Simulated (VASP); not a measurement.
# A VASP study of Hf2Sc (SCAN): structure first, properties next

What structure does Hf2Sc take at this level, and what are its properties? The steps: full relaxation (SCAN), second relaxation, single point with fields (SCAN), bands along the symmetry lines (SCAN), total and projected DOS (SCAN), volume scan with SCAN and fit for SCAN. The cell is invented: it takes the structure of COD entry 4344350, LuSi2 (space group 191 there), with all of its atoms replaced by other elements, volume scaled by an estimate. It may not be a known or stable phase. Left out of this account: 1 further run (phonons: its modes failed a check).

Calculated with VASP 6.6.1; SCAN; plane waves and PAW (Hf_pv, Sc_sv); invented cell.

### 1. The starting structure

Before any relaxation, the start is as follows. It takes space group P6/mmm (No. 191, hexagonal). Conventional cell: a = 3.438 Å, b = 3.438 Å, c = 3.714 Å, α = 90.00°, β = 90.00°, γ = 120.00°. Nearest to Hf lie 3 Hf at 1.99 Å and 6 Sc at 2.72 Å. Sc has 12 Hf at 2.72 Å nearest. It derives from LuSi2. it takes the structure of COD entry 4344350, LuSi2 (space group 191 there), with all of its atoms replaced by other elements, volume scaled by an estimate. Farther neighbours are not listed.

### 2. Full relaxation (SCAN)

The start need not lie at this functional's minimum. ISIF = 3 frees volume, shape and positions, and EDIFFG sets the threshold on forces and stress at which the search stops. SCAN adds the kinetic-energy density; it is numerically more delicate than r2SCAN.

INCAR

```
SYSTEM = Hf2Sc
PREC = Accurate
ENCUT = 400
EDIFF = 1E-06
NELM = 100
ISMEAR = 1
SIGMA = 0.2
LREAL = .FALSE.
ALGO = Normal
METAGGA = SCAN
LASPH = .TRUE.
NBANDS = 21
LORBIT = 11
LWAVE = .FALSE.
LCHARG = .FALSE.
IBRION = 2
NSW = 60
ISIF = 3
EDIFFG = -0.01
```

POSCAR

```
Hf2Sc
1.0
    3.4384940000      0.0000000000      0.0000000000
   -1.7192470000      2.9778230000      0.0000000000
    0.0000000000      0.0000000000      3.7135740000
Hf Sc
2 1
Direct
    0.3333333300      0.6666666700      0.5000000000
    0.6666666700      0.3333333300      0.5000000000
    0.0000000000      0.0000000000      0.0000000000
```

KPOINTS

```
Automatic mesh
0
Gamma
9 9 7
0 0 0
```

Potentials, in the order of the species: Hf_pv and Sc_sv (PBE family, release 64).

Command:

```sh
> mpirun -np 1 vasp_std
```

The log of the run:

```text
[banner, memory and clock lines left out]
running    1 mpi-ranks, on    1 nodes
 distrk:  each k-point on    1 cores,    1 groups
 distr:  one band on    1 cores,    1 groups

 POSCAR found type information on POSCAR HfSc
 POSCAR found :  2 types and       3 ions
|                                                                             |
|               ----> ADVICE to this user running VASP <----                  |
|                                                                             |
|     You enforced a specific xc type in the INCAR file but a different       |
|     [... a line on the potential file left out ...]
|     I HOPE YOU KNOW WHAT YOU ARE DOING!                                     |
|                                                                             |

 LDA part: xc-table for (None), standard interpolation
 POSCAR, INCAR and KPOINTS ok, starting setup
 FFT: planning ... GRIDC
 FFT: planning ... GRID_SOFT
 FFT: planning ... GRID
 WAVECAR not read
 entering main loop
       N       E                     dE             d eps       ncg     rms          rms(c)
DAV:   1     0.130705007993E+03    0.13071E+03   -0.13673E+04  2096   0.134E+03
DAV:   2    -0.115384564508E+03   -0.24609E+03   -0.23783E+03  2083   0.479E+02
DAV:   3    -0.134445154183E+03   -0.19061E+02   -0.16633E+02  3313   0.997E+01
DAV:   4    -0.135081269842E+03   -0.63612E+00   -0.62068E+00  2967   0.164E+01
DAV:   5    -0.135095425509E+03   -0.14156E-01   -0.14096E-01  2705   0.195E+00    0.119E+02
DAV:   6    -0.124041430735E+03    0.11054E+02   -0.12266E+01  2881   0.377E+01    0.603E+01
DAV:   7    -0.124125905167E+03   -0.84474E-01   -0.22157E+00  2976   0.206E+01    0.216E+01
DAV:   8    -0.123970878411E+03    0.15503E+00   -0.60521E-01  2845   0.105E+01    0.141E+00
DAV:   9    -0.123974139261E+03   -0.32608E-02   -0.36141E-02  2628   0.191E+00    0.875E-01
DAV:  10    -0.123974167394E+03   -0.28133E-04   -0.27180E-03  3185   0.593E-01    0.388E-01
DAV:  11    -0.123973886269E+03    0.28113E-03   -0.35913E-04  2458   0.162E-01    0.524E-02
DAV:  12    -0.123973903435E+03   -0.17166E-04   -0.28596E-05  2692   0.462E-02    0.145E-02
DAV:  13    -0.123973919663E+03   -0.16228E-04   -0.30814E-06  2250   0.173E-02    0.723E-03
DAV:  14    -0.123973923653E+03   -0.39896E-05   -0.18165E-06  1825   0.138E-02    0.203E-03
DAV:  15    -0.123973924452E+03   -0.79926E-06   -0.19198E-07  1323   0.686E-03
   1 F= -.12397392E+03 E0= -.12397698E+03  d E =-.123974E+03
 curvature:   0.00 expect dE= 0.000E+00 dE for cont linesearch  0.000E+00
 trial: gam= 0.00000 g(F)=  0.220E-43 g(S)=  0.109E+03 ort = 0.000E+00 (trialstep = 0.100E+01)
 search vector abs. value=  0.109E+03
 bond charge predicted
       N       E                     dE             d eps       ncg     rms          rms(c)
DAV:   1    -0.493044978141E+03   -0.36907E+03   -0.11619E+04  2683   0.634E+02    0.297E+02
DAV:   2    -0.308848878057E+03    0.18420E+03   -0.31251E+03  2899   0.279E+02    0.125E+03
DAV:   3    -0.322191342392E+03   -0.13342E+02   -0.19842E+02  2680   0.617E+01    0.216E+03
DAV:   4    -0.161031083378E+03    0.16116E+03   -0.57435E+01  2117   0.655E+01    0.194E+03
DAV:   5    -0.134411203955E+03    0.26620E+02   -0.93091E+02  2688   0.708E+01    0.133E+02
DAV:   6    -0.118525837720E+03    0.15885E+02   -0.17606E+02  2165   0.623E+01    0.138E+02
DAV:   7    -0.111641013602E+03    0.68848E+01   -0.81824E+01  3078   0.295E+01    0.120E+02
DAV:   8    -0.112201957992E+03   -0.56094E+00   -0.12270E+01  3063   0.979E+00    0.119E+02
DAV:   9    -0.116069058584E+03   -0.38671E+01   -0.41599E+01  3174   0.193E+01    0.990E+01
DAV:  10    -0.112658734762E+03    0.34103E+01   -0.17088E+01  2680   0.130E+01    0.109E+02
DAV:  11    -0.112740801635E+03   -0.82067E-01   -0.11436E+00  2903   0.403E+00    0.108E+02
DAV:  12    -0.112575268742E+03    0.16553E+00   -0.19734E-01  3225   0.164E+00    0.105E+02
DAV:  13    -0.112360848245E+03    0.21442E+00   -0.62228E-01  3220   0.254E+00    0.100E+02
DAV:  14    -0.112527367030E+03   -0.16652E+00   -0.26061E-01  3083   0.188E+00    0.101E+02
DAV:  15    -0.112486912620E+03    0.40454E-01   -0.52438E-02  2736   0.101E+00    0.986E+01
DAV:  16    -0.112487396433E+03   -0.48381E-03   -0.53360E-02  2710   0.108E+00    0.904E+01
DAV:  17    -0.112456842253E+03    0.30554E-01   -0.27173E-02  3148   0.542E-01    0.871E+01
DAV:  18    -0.112456780247E+03    0.62006E-04   -0.13385E-02  2675   0.582E-01    0.792E+01
DAV:  19    -0.112475670746E+03   -0.18890E-01   -0.60809E-02  3209   0.980E-01    0.625E+01
DAV:  20    -0.112480546811E+03   -0.48761E-02   -0.14031E-02  3156   0.519E-01    0.516E+01
DAV:  21    -0.112465123150E+03    0.15424E-01   -0.13547E-02  2855   0.550E-01    0.389E+01
DAV:  22    -0.112447573253E+03    0.17550E-01   -0.66656E-02  3187   0.104E+00    0.219E+01
DAV:  23    -0.112472298197E+03   -0.24725E-01   -0.37779E-02  2963   0.827E-01    0.958E+00
DAV:  24    -0.112481433857E+03   -0.91357E-02   -0.13101E-02  3188   0.390E-01    0.433E+00
DAV:  25    -0.112484320701E+03   -0.28868E-02   -0.34624E-03  3113   0.232E-01    0.291E+00
DAV:  26    -0.112485041875E+03   -0.72117E-03   -0.36543E-03  2371   0.350E-01    0.645E-01
DAV:  27    -0.112484791341E+03    0.25053E-03   -0.26508E-03  3217   0.199E-01    0.337E-01
DAV:  28    -0.112484932581E+03   -0.14124E-03   -0.82278E-04  2978   0.116E-01    0.262E-01
DAV:  29    -0.112484925976E+03    0.66050E-05   -0.37072E-04  2857   0.846E-02    0.153E-01
DAV:  30    -0.112484922310E+03    0.36666E-05   -0.15419E-04  2610   0.550E-02    0.455E-02
DAV:  31    -0.112484926675E+03   -0.43652E-05   -0.56726E-05  2490   0.360E-02    0.334E-02
DAV:  32    -0.112484952123E+03   -0.25448E-04   -0.17138E-05  3222   0.168E-02    0.261E-02
DAV:  33    -0.112484957669E+03   -0.55462E-05   -0.31085E-06  2525   0.850E-03    0.181E-02
DAV:  34    -0.112484966902E+03   -0.92332E-05   -0.15890E-06  2428   0.631E-03    0.147E-02
DAV:  35    -0.112484969097E+03   -0.21946E-05   -0.15788E-07  1528   0.362E-03    0.483E-03
DAV:  36    -0.112484969888E+03   -0.79177E-06    0.60123E-08  1503   0.251E-03
   2 F= -.11248497E+03 E0= -.11248176E+03  d E =0.114890E+02
[... from here on, the cycles between the ionic steps are left out ...]
   3 F= -.13648852E+03 E0= -.13648705E+03  d E =-.125146E+02
   4 F= -.13725182E+03 E0= -.13724996E+03  d E =-.132779E+02
   5 F= -.13748672E+03 E0= -.13748709E+03  d E =-.135128E+02
   6 F= -.13750148E+03 E0= -.13750200E+03  d E =-.135276E+02
   7 F= -.13862153E+03 E0= -.13862037E+03  d E =-.112005E+01
   8 F= -.13290796E+03 E0= -.13290482E+03  d E =0.459351E+01
   9 F= -.13908273E+03 E0= -.13908417E+03  d E =-.158125E+01
  10 F= -.13920041E+03 E0= -.13920073E+03  d E =-.169893E+01
  11 F= -.13925194E+03 E0= -.13925379E+03  d E =-.175046E+01
  12 F= -.13925255E+03 E0= -.13925412E+03  d E =-.175107E+01
  13 F= -.13924994E+03 E0= -.13925137E+03  d E =0.261361E-02
  14 F= -.13925834E+03 E0= -.13925986E+03  d E =-.578751E-02
  15 F= -.13925831E+03 E0= -.13925984E+03  d E =-.576047E-02
  16 F= -.13925833E+03 E0= -.13925985E+03  d E =-.577551E-02
 curvature:  -0.23 expect dE=-0.332E-04 dE for cont linesearch -0.128E-05
 ZBRENT: accuracy reached
 trial: gam= 0.00284 g(F)=  0.148E-45 g(S)=  0.146E-03 ort =-0.366E-03 (trialstep = 0.923E+00)
 search vector abs. value=  0.144E-03
 bond charge predicted
       N       E                     dE             d eps       ncg     rms          rms(c)
DAV:   1    -0.139258764185E+03   -0.43812E-03   -0.24454E-02  2149   0.175E+00    0.199E-01
DAV:   2    -0.139258539099E+03    0.22509E-03   -0.88511E-04  2734   0.334E-01    0.645E-02
DAV:   3    -0.139258484620E+03    0.54478E-04   -0.14235E-04  3128   0.103E-01    0.406E-02
DAV:   4    -0.139258462401E+03    0.22220E-04   -0.24436E-05  3345   0.438E-02    0.229E-02
DAV:   5    -0.139258448729E+03    0.13672E-04   -0.13304E-06  1815   0.126E-02    0.804E-03
DAV:   6    -0.139258445621E+03    0.31073E-05   -0.40722E-07  1198   0.786E-03    0.274E-03
DAV:   7    -0.139258445428E+03    0.19346E-06   -0.14427E-07  1078   0.480E-03
  17 F= -.13925845E+03 E0= -.13926004E+03  d E =-.119116E-03
 trial-energy change:   -0.000119  1 .order   -0.000058   -0.000134    0.000018
 step:   0.8912(harm=  0.8165)  dis= 0.00000  next Energy=  -139.258446 (dE=-0.119E-03)
 reached required accuracy - stopping structural energy minimisation
```

Elapsed: 20 min, on 1 MPI rank of Intel Xeon Platinum 8375C at 2.90GHz (Ice Lake), shared host; peak memory 0.17 GiB.

Lines that name or quote the potential files are left out of all logs, and their timing lines are given in words.

Parts of OUTCAR (step 2):

```text
ion  position               nearest neighbor table
   1  0.333  0.667  0.500-   2 1.99   2 1.99   2 1.99   3 2.72   3 2.72   3 2.72   3 2.72   3 2.72
                             3 2.72
   2  0.667  0.333  0.500-   1 1.99   1 1.99   1 1.99   3 2.72   3 2.72   3 2.72   3 2.72   3 2.72
                             3 2.72
   3  0.000  0.000  0.000-   1 2.72   1 2.72   2 2.72   2 2.72   1 2.72   2 2.72   1 2.72   2 2.72
                             2 2.72   2 2.72   1 2.72   1 2.72

  LATTYP: Found a hexagonal cell.
 ALAT       =     3.4384940000
 C/A-ratio  =     1.0800001396

 Subroutine GETGRP returns: Found 24 space group operations
 (whereof 24 operations were pure point group operations)

The static configuration has the point symmetry D_6h.

 Found     48 irreducible k-points:

   k-points           NKPTS =     48   k-points in BZ     NKDIM =     48   number of bands    NBANDS=     21

   dimension x,y,z NGX =    24 NGY =   24 NGZ =   24
   dimension x,y,z NGXF=    48 NGYF=   48 NGZF=   48

   ENCUT  =  400.0 eV  29.40 Ry    5.42 a.u.   5.61  5.61  6.06*2*pi/ulx,y,z

   NELECT =      31.0000    total number of electrons

 k-points in reciprocal lattice and weights: Automatic mesh
   0.00000000  0.00000000  0.00000000       0.002
   0.11111111 -0.00000000  0.00000000       0.011
   0.22222222 -0.00000000  0.00000000       0.011
   0.33333333  0.00000000  0.00000000       0.011
   0.44444444 -0.00000000  0.00000000       0.011
   0.11111111  0.11111111  0.00000000       0.011
   0.22222222  0.11111111  0.00000000       0.021
   0.33333333  0.11111111  0.00000000       0.021
   0.44444444  0.11111111  0.00000000       0.011
[...]
0.33333333  0.22222222  0.42857143       0.042
   0.33333333  0.33333333  0.42857143       0.007

 average (electrostatic) potential at core
       1 -41.1459       2 -41.1459       3 -50.2654

 E-fermi :   4.5465

 k-point     1 :       0.0000    0.0000    0.0000
  band No.  band energies     occupation
    ...
     11      -2.3685      2.00000
     12       2.6996      2.00000
     13       4.1332      2.01282
     14       4.1332      2.01283
     15       4.3836      1.98746
     16       4.7665     -0.06526
     17       4.7666     -0.06531
     18       6.6626     -0.00000
     19       7.2171     -0.00000
     20       7.2172     -0.00000
    ...

 k-point     2 :       0.1111   -0.0000    0.0000
  band No.  band energies     occupation
    ...
     11      -2.2068      2.00000
     12       2.7364      2.00000
     13       3.6362      2.00000
     14       3.9090      2.00006
     15       4.0840      2.00513
     16       4.9521     -0.01459
     17       5.2859     -0.00000
     18       6.7115     -0.00000
     19       7.0571     -0.00000
     20       7.0708     -0.00000
    ...

 k-point     3 :       0.2222   -0.0000    0.0000
  band No.  band energies     occupation
    ...
     11      -1.7421      2.00000
     12       2.5617      2.00000
     13       2.8571      2.00000
     14       3.5465      2.00000
     15       4.0615      2.00321
     16       5.3519     -0.00000
     17       5.5695     -0.00000
     18       6.6494     -0.00000
     19       6.6872     -0.00000
     20       6.7072     -0.00000
    ...

  Total       -0.0080842     -0.0080842     -0.0156377      0.0000000      0.0000000     -0.0000000
  in kB       -0.2029486     -0.2029486     -0.3925757      0.0000000      0.0000000     -0.0000000
  external PRESSURE =      -0.2661577 kB  Pullay stress =       0.0000000 kB

  energy-cutoff  :      400.00
  volume of cell :       63.82
      direct lattice vectors                 reciprocal lattice vectors
     4.854732704  0.000000000  0.000000000     0.205984564  0.118925254 -0.000000000
    -2.427366352  4.204321489  0.000000000    -0.000000000  0.237850508 -0.000000000
     0.000000000  0.000000000  3.126787420    -0.000000000 -0.000000000  0.319817073

 POSITION                                       TOTAL-FORCE (eV/Angst)
 -----------------------------------------------------------------------------------
     -0.00000      2.80288      1.56339         0.000000      0.000000     -0.000000
      2.42737      1.40144      1.56339        -0.000000      0.000000      0.000000
      4.85473      0.00000      0.00000        -0.000000     -0.000000      0.000000
 -----------------------------------------------------------------------------------
    total drift:                                0.000000     -0.000000     -0.000000

  FREE ENERGIE OF THE ION-ELECTRON SYSTEM (eV)
  ---------------------------------------------------
  free  energy   TOTEN  =      -139.2584454279 eV

  energy  without entropy=     -139.2632142807  energy(sigma->0) =     -139.26003505

 reached required accuracy - stopping structural energy minimisation

 total charge
# of ion       s       p       d       tot
------------------------------------------
    1        0.366   6.324   1.740   8.430
    2        0.366   6.324   1.740   8.430
    3        2.262   6.170   0.993   9.425
--------------------------------------------------
tot          2.994  18.818   4.473  26.285

[... 3 further parts left out ...]
```

This run has no spin polarisation. Its electron count is odd, so without a moment it is a metal by construction. Harder data sets than Hf_pv exist (the GW ones), and pressures, volumes and forces can shift noticeably with them. The PAW data sets were made with PBE, which is usual practice but a small mismatch for other functionals. After so large a change of volume the plane waves of the start cell no longer fit, so the final stress carries a basis-set error. The run keeps the 24 symmetry operations of its start, so it cannot find a distortion of lower symmetry.

The steps of the relaxation:

| step | energy less that of the first step (eV) | largest force (eV/Å) | pressure (GPa) | volume (Å³) |
| --- | --- | --- | --- | --- |
| 1 | 0.0000 | 0.0000 | 184.58 | 38.02 |
| 2 | 11.4890 | 0.0000 | -65.49 | 178.85 |
| 3 | -12.5146 | 0.0000 | -16.91 | 92.87 |
| 4 | -13.2779 | 0.0000 | -10.58 | 82.70 |
| 5 | -13.5128 | 0.0000 | -5.84 | 75.68 |
| 6 | -13.5276 | 0.0000 | -4.46 | 73.97 |
| 7 | -14.6476 | 0.0000 | -3.41 | 68.84 |
| 8 | -8.9340 | 0.0000 | 53.76 | 47.68 |
| 9 | -15.1088 | 0.0000 | -1.45 | 65.92 |
| 10 | -15.2265 | 0.0000 | 3.90 | 61.55 |
| 11 | -15.2780 | 0.0000 | 1.29 | 63.19 |
| 12 | -15.2786 | 0.0000 | 1.66 | 62.94 |
| 13 | -15.2760 | 0.0000 | -2.09 | 64.86 |
| 14 | -15.2844 | 0.0000 | -0.12 | 63.85 |
| 15 | -15.2844 | 0.0000 | 0.08 | 63.75 |
| 16 | -15.2844 | 0.0000 | 0.05 | 63.76 |
| 17 | -15.2845 | 0.0000 | -0.03 | 63.82 |

| cell as run | before | after | change |
| --- | --- | --- | --- |
| a (Å) | 3.438 | 4.855 | +41.2 % |
| b (Å) | 3.438 | 4.855 | +41.2 % |
| c (Å) | 3.714 | 3.127 | -15.8 % |
| volume (Å³/atom) | 12.67 | 21.27 | +67.8 % |

The relaxed structure:

```xyz
3
Lattice="4.8547 0.0000 0.0000 -2.4274 4.2043 0.0000 0.0000 0.0000 3.1268" Properties=species:S:1:pos:R:3 pbc="T T T"
Hf    0.0000    2.8029    1.5634
Hf    2.4274    1.4014    1.5634
Sc    0.0000    0.0000    0.0000
```

This step gave:

| Item | Value |
| --- | --- |
| electrons | 31 |
| bands | 21 |
| irreducible k-points | 48 |
| symmetry operations | 24 |
| free energy (TOTEN) | -139.2584 eV |
| energy at zero smearing | -139.2600 eV |
| Fermi energy | 4.546 eV |
| pressure | -0.02662 GPa |
| metallic | yes |
| SCF cycles over all ionic steps | 234 |

It ends with forces that vanish by symmetry and a pressure of -0.03 GPa.

[end of part 1 of 4]

[Lines on the potential files, build, host, timing and source positions are cut from VASP's logs without a mark.]

[Logs are printed without paths, hosts, clocks, repeated set-up lines and the standing remarks that a program may print on its own settings, such as how far it seeks lower states.]

[Hosts, paths, dates, database ids (printed as entryN), source tags and the programs' standing remarks are cut or masked in the printed files.]

[A measured line is paired with the nearest computed mode of its activity, which favours agreement.]

[In band tables of VASP the shares of atoms and orbitals are scaled to a sum of 1 inside the atoms' spheres.]
